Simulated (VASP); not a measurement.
Given:

```xyz
2
Lattice="0.0000 2.7323 2.7323 2.7323 0.0000 2.7323 2.7323 2.7323 0.0000" Properties=species:S:1:pos:R:3 pbc="T T T"
Al     0.0000     0.0000     0.0000
P      1.3661     1.3661     1.3661
```

All values below come from SCAN meta-GGA, VASP's PBE PAW potentials (set 64) (plane waves; VASP). Numerical set-up: 400 eV cut-off, 9×9×9 Γ-centred mesh, tetrahedra with Blöchl corrections, potentials Al P.

### Question
Give the energies of bands 2 to 7 at the high-symmetry points, in eV from the valence-band maximum.

### Answer

```tsv
band	Γ	X	U	L	W
2	0.00	-5.43	-5.13	-5.66	-5.02
3	0.00	-2.18	-3.50	-0.79	-3.26
4	0.00	-2.18	-1.79	-0.79	-2.87
5	3.95	1.91	2.80	3.30	4.71
6	4.96	2.85	5.57	5.22	6.50
7	4.96	11.91	9.07	5.22	6.60
```

The gap is indirect, 1.91 eV, from the valence maximum at Γ to the conduction minimum at X.

The structure comes from a measured AlP entry (F-43m) of the Crystallography Open Database, whose conditions weren't checked. It was relaxed first.
